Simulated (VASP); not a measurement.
# CS₂: excitations by TDDFT

CS₂, molecule in box, 3 atoms in the cell. PBE0, TDDFT by the Casida equation; PAW potentials S, C (PBE set).

Kernel: hybrid exchange, triplet.

## Input

INCAR.step1:
```
PREC = Accurate
ENCUT = 400
ISMEAR = 0
SIGMA = 0.02
EDIFF = 1E-5
LASPH = True
LWAVE = True
LCHARG = False
NBANDS = 48
```

INCAR.step2:
```
PREC = Accurate
ENCUT = 400
ISMEAR = 0
SIGMA = 0.02
EDIFF = 1E-7
LASPH = True
LWAVE = True
LCHARG = False
LOPTICS = True
ALGO = Normal
NBANDS = 48
NEDOS = 2000
CSHIFT = 0.1
GGA = PE
LHFCALC = True
AEXX = 0.25
ISTART = 1
PRECFOCK = Fast
HFRCUT = -1
```

INCAR.step3:
```
PREC = Accurate
ENCUT = 400
ISMEAR = 0
SIGMA = 0.02
EDIFF = 1E-7
LASPH = True
LWAVE = False
LCHARG = False
ALGO = TDHF
NBANDS = 48
NBANDSO = 8
NBANDSV = 36
IBSE = 2
NBSEEIG = 6
LHARTREE = True
LADDER = True
LFXC = True
ENCUTGW = 150
GGA = PE
LHFCALC = True
AEXX = 0.25
ISTART = 1
PRECFOCK = Fast
HFRCUT = -1
ANTIRES = 0
OMEGAMAX = 25
CSHIFT = 0.15
NOMEGA = 1000
LTRIPLET = True
```

KPOINTS:
```
k-points
0
Gamma
  1 1 1
```

POSCAR:
```
CS2
1.0
   11.7000000000      0.0000000000      0.0000000000
    0.0000000000     11.7000000000      0.0000000000
    0.0000000000      0.0000000000     11.7000000000
S C
2 1
Direct
    0.6159829094      0.4866666667      0.5623162410
    0.3840170940      0.5133333333      0.4376837590
    0.4999999966      0.5000000000      0.5000000000
```

Commands (each step's output is kept before the next begins):
```
cat potpaw_PBE.64/S/POTCAR potpaw_PBE.64/C/POTCAR > POTCAR
cp INCAR.step1 INCAR
mpirun -np 4 vasp_gam > vasp.out
cp INCAR.step2 INCAR
mpirun -np 4 vasp_gam > vasp.out
cp INCAR.step3 INCAR
mpirun -np 4 vasp_gam > vasp.out
```

## Result

- First excitation (eV): 3.74
- Binding of the first excitation (eV): 2.062

Lowest excitations:

| Energy (eV) |
|---|
| 3.743 |
| 3.857 |
| 3.858 |
| 3.973 |
| 6.447 |
| 6.447 |
| 6.670 |
| 6.803 |

Make-up of the lowest excitation on this mesh:

| k point | From band | To band | Share |
|---|---|---|---|
| 0.000 0.000 0.000 | 7 | 10 | 0.50 |
| 0.000 0.000 0.000 | 8 | 9 | 0.50 |
| 0.000 0.000 0.000 | 8 | 16 | 0.00 |
| 0.000 0.000 0.000 | 7 | 17 | 0.00 |
| 0.000 0.000 0.000 | 7 | 27 | 0.00 |
| 0.000 0.000 0.000 | 7 | 24 | 0.00 |

The lowest pair of one-particle levels lies at 5.805 eV and the first excitation at 3.743 eV, 2.062 eV lower.

Half of the first excitation's weight sits on 1 of 256 pairs.

Limits: The strengths that the program prints for triplets aren't physical; they are zero without spin-orbit coupling.

VASP 6.6.1 took 107 s on 4 cores (Intel Xeon Platinum 8259CL @ 2.50GHz (Skylake/Cascade Lake)), a shared host.
